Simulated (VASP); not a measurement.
OSZICAR of a VASP run on Ga32As31:

### OSZICAR
```
       N       E                     dE             d eps       ncg     rms          rms(c)
DAV:   1     0.153233303484E+04    0.15323E+04   -0.90929E+04   640   0.111E+03
DAV:   2    -0.533248915829E+02   -0.15857E+04   -0.15187E+04   824   0.201E+02
DAV:   3    -0.246521881029E+03   -0.19320E+03   -0.18722E+03   768   0.713E+01
DAV:   4    -0.253190422591E+03   -0.66685E+01   -0.65643E+01   736   0.139E+01
DAV:   5    -0.253366441117E+03   -0.17602E+00   -0.17477E+00   792   0.216E+00    0.208E+01
RMM:   6    -0.247591623601E+03    0.57748E+01   -0.84047E+00   640   0.395E+00    0.121E+01
RMM:   7    -0.246889753964E+03    0.70187E+00   -0.10604E+01   640   0.433E+00    0.360E+00
RMM:   8    -0.246821850253E+03    0.67904E-01   -0.78282E-01   650   0.179E+00    0.205E+00
RMM:   9    -0.246781602991E+03    0.40247E-01   -0.42483E-01   640   0.102E+00    0.423E-01
RMM:  10    -0.246775719482E+03    0.58835E-02   -0.41541E-02   644   0.395E-01    0.217E-01
RMM:  11    -0.246778098971E+03   -0.23795E-02   -0.87204E-03   653   0.172E-01    0.141E-01
RMM:  12    -0.246779881923E+03   -0.17830E-02   -0.39536E-03   644   0.110E-01    0.901E-02
RMM:  13    -0.246780017051E+03   -0.13513E-03   -0.88155E-04   646   0.558E-02    0.237E-02
RMM:  14    -0.246780046507E+03   -0.29456E-04   -0.29738E-04   654   0.245E-02    0.117E-02
RMM:  15    -0.246780048687E+03   -0.21794E-05   -0.49724E-05   517   0.118E-02
   1 F= -.24678005E+03 E0= -.24676092E+03  d E =-.246780E+03  mag=     3.0000
       N       E                     dE             d eps       ncg     rms          rms(c)
DAV:   1    -0.246862763606E+03   -0.82717E-01   -0.22598E+00   704   0.278E+00    0.575E-01
RMM:   2    -0.246876958012E+03   -0.14194E-01   -0.17844E-01   642   0.737E-01    0.185E-01
RMM:   3    -0.246879243861E+03   -0.22858E-02   -0.25536E-02   661   0.286E-01    0.109E-01
RMM:   4    -0.246879347012E+03   -0.10315E-03   -0.37496E-03   660   0.112E-01    0.577E-02
RMM:   5    -0.246879410210E+03   -0.63198E-04   -0.88053E-04   674   0.522E-02    0.266E-02
RMM:   6    -0.246879427745E+03   -0.17535E-04   -0.17641E-04   656   0.222E-02    0.159E-02
RMM:   7    -0.246879430366E+03   -0.26210E-05   -0.33163E-05   427   0.105E-02
   2 F= -.24687943E+03 E0= -.24686022E+03  d E =-.993817E-01  mag=     3.0000
       N       E                     dE             d eps       ncg     rms          rms(c)
DAV:   1    -0.246886321172E+03   -0.68934E-02   -0.52583E-01   720   0.134E+00    0.277E-01
RMM:   2    -0.246889579467E+03   -0.32583E-02   -0.41293E-02   642   0.357E-01    0.881E-02
RMM:   3    -0.246890110189E+03   -0.53072E-03   -0.59131E-03   658   0.139E-01    0.497E-02
RMM:   4    -0.246890138828E+03   -0.28639E-04   -0.89968E-04   664   0.545E-02    0.263E-02
RMM:   5    -0.246890153409E+03   -0.14581E-04   -0.19885E-04   663   0.250E-02    0.123E-02
RMM:   6    -0.246890157183E+03   -0.37746E-05   -0.37250E-05   449   0.107E-02
   3 F= -.24689016E+03 E0= -.24687101E+03  d E =-.110108E+00  mag=     3.0000
       N       E                     dE             d eps       ncg     rms          rms(c)
DAV:   1    -0.246890166136E+03   -0.12728E-04   -0.19826E-03   728   0.826E-02    0.167E-02
RMM:   2    -0.246890177206E+03   -0.11069E-04   -0.14306E-04   631   0.212E-02    0.526E-03
RMM:   3    -0.246890178603E+03   -0.13974E-05   -0.17009E-05   398   0.781E-03    0.289E-03
RMM:   4    -0.246890178646E+03   -0.43116E-07   -0.24751E-06   313   0.291E-03
   4 F= -.24689018E+03 E0= -.24687103E+03  d E =-.110130E+00  mag=     3.0000
       N       E                     dE             d eps       ncg     rms          rms(c)
DAV:   1    -0.246897787782E+03   -0.76092E-02   -0.12311E-01   672   0.681E-01    0.149E-01
RMM:   2    -0.246898370716E+03   -0.58293E-03   -0.97090E-03   642   0.179E-01    0.499E-02
RMM:   3    -0.246898477537E+03   -0.10682E-03   -0.15038E-03   660   0.720E-02    0.285E-02
RMM:   4    -0.246898477688E+03   -0.15053E-06   -0.22852E-04   657   0.278E-02    0.140E-02
RMM:   5    -0.246898482126E+03   -0.44382E-05   -0.54418E-05   499   0.131E-02
   5 F= -.24689848E+03 E0= -.24687930E+03  d E =-.830348E-02  mag=     3.0000
       N       E                     dE             d eps       ncg     rms          rms(c)
DAV:   1    -0.246900221864E+03   -0.17442E-02   -0.77731E-02   720   0.541E-01    0.119E-01
RMM:   2    -0.246900602169E+03   -0.38030E-03   -0.61626E-03   641   0.143E-01    0.404E-02
RMM:   3    -0.246900675552E+03   -0.73384E-04   -0.97488E-04   663   0.577E-02    0.234E-02
RMM:   4    -0.246900676072E+03   -0.51941E-06   -0.14605E-04   654   0.224E-02    0.102E-02
RMM:   5    -0.246900679380E+03   -0.33083E-05   -0.35569E-05   461   0.106E-02
   6 F= -.24690068E+03 E0= -.24688148E+03  d E =-.105007E-01  mag=     3.0000
       N       E                     dE             d eps       ncg     rms          rms(c)
DAV:   1    -0.246901632518E+03   -0.95645E-03   -0.33588E-02   704   0.343E-01    0.695E-02
RMM:   2    -0.246901825607E+03   -0.19309E-03   -0.24099E-03   640   0.892E-02    0.218E-02
RMM:   3    -0.246901857535E+03   -0.31928E-04   -0.36529E-04   661   0.355E-02    0.127E-02
RMM:   4    -0.246901859374E+03   -0.18383E-05   -0.53936E-05   513   0.138E-02
   7 F= -.24690186E+03 E0= -.24688265E+03  d E =-.117999E-02  mag=     3.0000
       N       E                     dE             d eps       ncg     rms          rms(c)
DAV:   1    -0.246901969566E+03   -0.11203E-03   -0.11527E-02   720   0.201E-01    0.407E-02
RMM:   2    -0.246902039135E+03   -0.69569E-04   -0.84744E-04   640   0.531E-02    0.136E-02
RMM:   3    -0.246902052047E+03   -0.12912E-04   -0.13768E-04   640   0.216E-02    0.845E-03
RMM:   4    -0.246902052838E+03   -0.79063E-06   -0.18111E-05   404   0.823E-03
   8 F= -.24690205E+03 E0= -.24688284E+03  d E =-.137346E-02  mag=     3.0000
       N       E                     dE             d eps       ncg     rms          rms(c)
DAV:   1    -0.246902572500E+03   -0.52045E-03   -0.14026E-02   656   0.223E-01    0.374E-02
RMM:   2    -0.246902628165E+03   -0.55665E-04   -0.70195E-04   640   0.494E-02    0.138E-02
RMM:   3    -0.246902641078E+03   -0.12913E-04   -0.12825E-04   605   0.206E-02    0.898E-03
RMM:   4    -0.246902641783E+03   -0.70505E-06   -0.15288E-05   403   0.766E-03
   9 F= -.24690264E+03 E0= -.24688343E+03  d E =-.588945E-03  mag=     3.0000
```

Question: Which electronic solver shows in the log?

Answer: It is blocked Davidson (ALGO = Normal, or the opening steps of other solvers) and then RMM-DIIS (ALGO = Fast or VeryFast). The INCAR had ALGO = Fast.

Question: How was spin treated?

Answer: Collinear spin (ISPIN = 2): the summary line carries one mag value, 3.00 μB in the cell.

Question: Can the final energy be trusted as converged?

Answer: The run converged. It stopped with EDIFF = 1E-5, NELM = 100, NSW = 60 and EDIFFG = -0.03 after 9 ionic steps (PBE GGA, plane waves, VASP's PBE PAW potentials (set 64)). The cell is charged, with a uniform compensating background. The supercell is sampled at Γ alone, which is coarse: total energies, pressure and levels can be off, energies of defects by several tenths of an eV.

The cell is a supercell with a defect, built from GaAs (zinc blende): vac_As, charge -2. The total moment is imposed (NUPDOWN), so this need not be the lowest spin state.
